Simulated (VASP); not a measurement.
# Li2Sb2C (I4/mmm) in VASP: single point with r2SCAN

Aim: the single point of Li2Sb2C with r2SCAN.

Everything below comes from runs of VASP 6.6.1. Logs are shortened: lines on timing, memory, paths and dates and some standing lists are left out, and cuts for length are marked.

**1. The cell of the first run**

The structure is tetragonal, space group I4/mmm (No. 139). Conventional cell: a = 5.484 Å, b = 5.484 Å, c = 11.586 Å, α = 90.00°, β = 90.00°, γ = 90.00°. Within 4.0 Å of Li (site symmetry -4m2) lie 4 Sb at 2.90 Å and 4 Li at 3.88 Å and 4 C at 3.99 Å. C (site symmetry 4/mmm) has 2 Sb at 1.96 Å within 2.6 Å. Within 2.6 Å of Sb (site symmetry 4mm) lie 1 C at 1.96 Å.

**2. Single point, r2SCAN**

File POSCAR:

```
Li2Sb2C
1.0
   -2.7421339499      2.7421339499      5.7929860844
    2.7421339499     -2.7421339499      5.7929860844
    2.7421339499      2.7421339499     -5.7929860844
Li C Sb
2 1 2
Direct
    0.2500000000      0.7500000000      0.5000000000
    0.7500000000      0.2500000000      0.5000000000
    0.0000000000      0.0000000000      0.0000000000
    0.1695563957      0.1695563957      0.0000000000
    0.8304436043      0.8304436043      0.0000000000
```

File INCAR.step1:

```
  ALGO = Normal
  EDIFF = 1E-4
  ENCUT = 520
  GGA = PE
  ISMEAR = 0
  LASPH = True
  LCHARG = False
  LREAL = False
  LWAVE = True
  NBANDS = 18
  NELM = 60
  PREC = Accurate
  SIGMA = 0.01
```

File INCAR.step2:

```
  ALGO = Normal
  EDIFF = 1E-6
  ENCUT = 520
  ISIF = 2
  ISMEAR = 0
  ISTART = 1
  LASPH = True
  LCHARG = False
  LMIXTAU = True
  LREAL = False
  LWAVE = False
  METAGGA = R2SCAN
  NBANDS = 18
  NELM = 60
  PREC = Accurate
  SIGMA = 0.01
```

File KPOINTS:

```
k-points
0
Gamma
  8 8 8
```

Potentials or basis: VASP PAW PBE potentials, release 64 (Li_sv, C, Sb).

Launch:

```console
$ cat potpaw_PBE.64/Li_sv/POTCAR potpaw_PBE.64/C/POTCAR potpaw_PBE.64/Sb/POTCAR > POTCAR
$ cp INCAR.step1 INCAR
$ mpirun -np 1 vasp_std > vasp.out
$ cp INCAR.step2 INCAR
$ mpirun -np 1 vasp_std > vasp.out
```

OUTCAR:

```text
EDIFF = 1E-6
   ENCUT = 520
   ISIF = 2
   ISMEAR = 0
   ISTART = 1
   LASPH = True
   LREAL = False
   METAGGA = R2SCAN
   NELM = 60
   PREC = Accurate

 ion  position               nearest neighbor table
   1  0.250  0.750  0.500-   5 2.90   4 2.90   5 2.90   4 2.90
   2  0.750  0.250  0.500-   5 2.90   4 2.90   5 2.90   4 2.90
   3  0.000  0.000  0.000-   4 1.96   5 1.96
   4  0.170  0.170  0.000-   3 1.96   1 2.90   2 2.90   1 2.90   2 2.90
   5  0.830  0.830  0.000-   3 1.96   2 2.90   1 2.90   2 2.90   1 2.90

  LATTYP: Found a body centered tetragonal cell.
 ALAT       =     5.4842678998
 C/A-ratio  =     2.1125831889

  Lattice vectors:

 A1 = (  -2.7421339499,   2.7421339499,   5.7929860844)
 A2 = (   2.7421339499,  -2.7421339499,   5.7929860844)
 A3 = (   2.7421339499,   2.7421339499,  -5.7929860844)

Analysis of symmetry for initial positions (statically):
=====================================================================
 Subroutine PRICEL returns:
 Original cell was already a primitive cell.

 Routine SETGRP: Setting up the symmetry group for a
 body centered tetragonal supercell.

 Subroutine GETGRP returns: Found 16 space group operations
 (whereof 16 operations were pure point group operations)
 out of a pool of 16 trial point group operations.

The static configuration has the point symmetry D_4h.

Analysis of symmetry for dynamics (positions and initial velocities):
=====================================================================
 Subroutine PRICEL returns:
 Original cell was already a primitive cell.

 Routine SETGRP: Setting up the symmetry group for a
 body centered tetragonal supercell.

 Subroutine GETGRP returns: Found 16 space group operations
 (whereof 16 operations were pure point group operations)
 out of a pool of 16 trial point group operations.

The dynamic configuration has the point symmetry D_4h.

 Subroutine INISYM returns: Found 16 space group operations
 (whereof 16 operations are pure point group operations),
 and found     1 'primitive' translations

----------------------------------------------------------------------------------------

                                     Primitive cell

  volume of cell :     174.2368

  direct lattice vectors                    reciprocal lattice vectors
[... 88 lines left out ...]
   LNONCOLLINEAR =      F non collinear calculations
   LSORBIT =      F    spin-orbit coupling
   LASPH  =      T    aspherical Exc in radial PAW
   ENCUT  =  520.0 eV  38.22 Ry    6.18 a.u.  12.96 12.96 12.96*2*pi/ulx,y,z
   NELM   =     60;   NELMIN=  2; NELMDL=  0     # of ELM steps
   EDIFF  = 0.1E-05   stopping-criterion for ELM
   LREAL  =      F    real-space projection
   EDIFFG = 0.1E-04   stopping-criterion for IOM
   NSW    =      0    number of steps for IOM
   IBRION =     -1    ionic relax: 0-MD 1-quasi-New 2-CG
   NFREE  =      0    steps in history (QN), initial steepest desc. (CG)
   ISIF   =      2    stress and relaxation
   ISYM   =      2    0-nonsym 1-usesym 2-fastsym
   POTIM  = 0.5000    time-step for ionic-motion
   TEBEG  =    0.0;   TEEND  =   0.0 temperature during run
   PSTRESS=    0.0 pullay stress
   NELECT =      20.0000    total number of electrons
   NUPDOWN=      -1.0000    fix difference up-down
   EMIN   =  10.00;   EMAX   =-10.00  energy-range for DOS
   EFERMI =   0.00;   METHOD = LEGACY
   ISMEAR =     0;   SIGMA  =   0.01  broadening in eV -4-tet -1-fermi 0-gaus
   EFERMI_NEDOS =   21; number of points for ismear=-14 and -15
   IALGO  =     38    algorithm
   IMIX   =      4    mixing-type and parameters
     AMIX     =   0.40;   BMIX     =  1.00
     AMIX_MAG =   1.60;   BMIX_MAG =  1.00
  volume/ion in A,a.u.               =      34.85       235.16
  Fermi-wavevector in a.u.,A,eV,Ry     =   0.795619  1.503501  8.612608  0.633009
  Thomas-Fermi vector in A             =   1.901982
   LORBIT       =      0    0 simple, 1 ext, 2 COOP (PROOUT), +10 PAW based schemes
   METAGGA = R2SCAN    functional components
   LHFCALC =     F    Hartree Fock is set to
   AEXX    =    0.0000 exact exchange contribution
   IVDW    =     0    specifies the selected vdW correction
   LEPSILON=     F    determine dielectric tensor
   LRPA    =     F    only Hartree local field effects (RPA)
 non-spin polarized calculation
 Gauss-broadening in eV      SIGMA  =   0.01
  energy-cutoff  :      520.00
  volume of cell :      174.24
 maximum number of plane-waves:      4732
 NGX is ok and might be reduce to    54
   NGX = 25   NGY = 25   NGZ = 25

 number of electron      20.0000006 magnetization

 Free energy of the ion-electron system (eV)
  ---------------------------------------------------
  ext. energy  EPLUGINS =         0.00000000
  ---------------------------------------------------
  free energy    TOTEN  =       -63.70911389 eV

  energy without entropy =      -63.70911389  energy(sigma->0) =      -63.70911389

 E-fermi :   1.2779     XC(G=0):  -6.7848

 val. band max:        1.0963515005   @ k =   0.5000   0.5000   0.5000
 cond. band min:       1.3508810683   @ k =   0.5000   0.5000   0.0000
 fundamental gap:      0.2545295678
 Fermi energy:         1.2778977897

 k-point     1 :       0.0000    0.0000    0.0000
  band No.  band energies     occupation
      1     -47.4986      2.00000
      2     -47.4980      2.00000
      3     -11.8615      2.00000
      4      -8.5286      2.00000
      5      -6.0851      2.00000
      6      -1.8698      2.00000
[... 481 lines left out ...]
      5      -5.5395      2.00000
      6      -2.7869      2.00000
[... 10 lines left out ...]
     17       7.3139      0.00000
     18       7.6170      0.00000

 [... further k-points ...]
[... 5 lines left out ...]
  --------------------------------------------------------------------------------------
  -------------------------------------------------------------------------------------
  Total       -0.0913193     -0.0913193      0.8083464      0.0000000     -0.0000000      0.0000000
  in kB       -0.8397179     -0.8397179      7.4330714      0.0000000     -0.0000000      0.0000000
  external PRESSURE =       1.9178785 kB  Pullay stress =       0.0000000 kB

 VOLUME and BASIS-vectors are now :
 -----------------------------------------------------------------------------
  energy-cutoff  :      520.00
  volume of cell :      174.24
      direct lattice vectors                 reciprocal lattice vectors
    -2.742133950  2.742133950  5.792986084     0.000000000  0.182339743  0.086311272
     2.742133950 -2.742133950  5.792986084     0.182339743  0.000000000  0.086311272
     2.742133950  2.742133950 -5.792986084     0.182339743  0.182339743  0.000000000

 POSITION                                       TOTAL-FORCE (eV/Angst)
 -----------------------------------------------------------------------------------
      2.74213     -0.00000      2.89649        -0.000000     -0.000000     -0.000000
     -0.00000      2.74213      2.89649        -0.000000     -0.000000     -0.000000
      0.00000      0.00000      0.00000        -0.000000     -0.000000     -0.000000
      0.00000      0.00000      1.96448         0.000000      0.000000      0.217142
      0.00000      0.00000      9.62150        -0.000000     -0.000000     -0.217142
 -----------------------------------------------------------------------------------
    total drift:                                0.000000      0.000000      0.000000

  FREE ENERGIE OF THE ION-ELECTRON SYSTEM (eV)
  ---------------------------------------------------
  free  energy   TOTEN  =       -63.7091138878 eV

  energy  without entropy=      -63.7091138878  energy(sigma->0) =      -63.70911389
```

OUTCAR.step1:

```text
EDIFF = 1E-4
   ENCUT = 520
   GGA = PE
   ISMEAR = 0
[... 738 lines left out ...]
     -0.00000      2.74213      2.89649         0.000000      0.000000      0.000000
      0.00000      0.00000      0.00000         0.000000      0.000000      0.000000
      0.00000      0.00000      1.96448        -0.000000     -0.000000      0.583194
      0.00000      0.00000      9.62150        -0.000000     -0.000000     -0.583194
 -----------------------------------------------------------------------------------
    total drift:                                0.000000      0.000000      0.000000

  FREE ENERGIE OF THE ION-ELECTRON SYSTEM (eV)
  ---------------------------------------------------
  free  energy   TOTEN  =       -18.7735035916 eV

  energy  without entropy=      -18.7735035916  energy(sigma->0) =      -18.77350359
```

It took 17 min on 1 thread of Intel Xeon Platinum 8488C (Sapphire Rapids), shared host; peak memory 0.54 GiB.

Results:

- Free energy: -63.7091 eV
- Largest force: 0.217 eV/Å
- Band gap on the k mesh: 0.25 eV (least direct gap 0.35 eV)

Forces on the atoms (eV/Å):
```
Li   0.000  0.000  0.000
Li   0.000  0.000  0.000
C    0.000  0.000  0.000
Sb   0.000  0.000  0.217
Sb   0.000  0.000 -0.217
```

Caveat: the cutoff is under 1.25 times the usual one of these potentials, so pressure, stress and relaxed cells hold a basis-set (Pulay) error; the PAW data sets were made with another functional, which shifts forces and pressure a little; spin-orbit coupling is left out, which moves the levels of the heavy elements. A k mesh can miss the band edges.
